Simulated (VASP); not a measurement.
Input of a VASP 6.6.1 run:

The input INCAR:

```
  ALGO = Normal
  EDIFF = 1E-7
  ENCUT = 520
  GGA = PE
  ISIF = 2
  ISMEAR = -1
  LASPH = True
  LCHARG = False
  LREAL = False
  LWAVE = False
  NBANDS = 33
  NELM = 80
  PREC = Accurate
  SIGMA = 0.05
```

File KPOINTS:

```
k-points
0
Gamma
  6 6 5
```

Contents of POSCAR:

```
SnBi2O
1.0
    4.7061935300      0.0000000000      0.0000000000
    0.4892613100      4.7432073100      0.0000000000
    2.0725414400      0.0189179900      5.3086355000
Sn Bi O
1 2 1
Direct
    0.0000000000      0.5000000000      0.5000000000
    0.5000000000      0.0000000000      0.0000000000
    0.5000000000      0.5000000000      0.0000000000
    0.5000000000      0.5000000000      0.5000000000
```

Potentials or basis: VASP PAW PBE potentials, release 64 (Sn_d, Bi_d, O).

The run is started by

```bash
$ cat potpaw_PBE.64/Sn_d/POTCAR potpaw_PBE.64/Bi_d/POTCAR potpaw_PBE.64/O/POTCAR > POTCAR
$ mpirun -np 1 vasp_std > vasp.out
```

**Question.** Estimate the pressure.

**Answer.** 19.3 GPa.

**Question.** Predict the band gap on the k mesh.

**Answer.** None (metal or under the smearing width).

Stress tensor (GPa, compression positive):
```
-3.86  5.87 -3.91
 5.87 56.69 -0.34
-3.91 -0.34  5.10
```

Caveat: so large a pressure means that the cell lies far from this level's equilibrium, or that cutoff or potentials fall short; spin-orbit coupling is left out, which moves the levels of the heavy elements.

Timing: the PBE single point behind this (4 atoms in its input) took 2.9 min of wall time on one MPI rank of Intel Xeon 6975P-C (Granite Rapids). The host was shared with other jobs, which can slow a run.
